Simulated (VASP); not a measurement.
A convergence study with VASP on Cd (space group no. 194 when undisturbed): a few settings are varied, all else stays as given below, so the limit is that of these other settings. One atom is moved off its site, so that forces are finite.

```xyz
2
Lattice="1.4855 -2.5730 0.0000 1.4855 2.5730 0.0000 0.0000 0.0000 5.6031" Properties=species:S:1:pos:R:3 pbc="T T T"
Cd     1.4855     0.8577     1.4508
Cd     1.4855    -0.8577     4.2024
```

Method: PBE GGA, VASP's PBE PAW potentials (set 64) (plane waves; VASP). The last row used: 300 eV cut-off, 13×13×6 Γ-centred mesh, Gaussian smearing of 0.10 eV, potentials Cd.

| setting | E (eV/atom) | pressure (GPa) | largest force (eV/Å) | irreducible k-points |
|---|---|---|---|---|
| EDIFF = 1E-01 | -0.7396 | -3.25 | 0.109 | 112 |
| EDIFF = 1E-02 | -0.7353 | 8.93 | 0.112 | 112 |
| EDIFF = 1E-03 | -0.7351 | 3.41 | 0.106 | 112 |
| EDIFF = 1E-04 | -0.7351 | 3.63 | 0.106 | 112 |
| EDIFF = 1E-05 | -0.7351 | 3.65 | 0.106 | 112 |
| EDIFF = 1E-06 | -0.7351 | 3.66 | 0.106 | 112 |
| EDIFF = 1E-07 | -0.7351 | 3.66 | 0.106 | 112 |
| EDIFF = 1E-08 | -0.7351 | 3.65 | 0.106 | 112 |
| EDIFF = 1E-10 | -0.7351 | 3.65 | 0.106 | 112 |

At the two loosest thresholds the self-consistency loop stops too early: the pressure is far off, in the first row even in sign, while the energy and the largest force are already near their limits.

Left out are rungs that failed or repeat a setting and relaxations that didn't move; long series are thinned to 24 rows.

The structure is hcp Cd with one atom moved off its site, which lowers the space group to no. 164. The cell was not relaxed at this level.
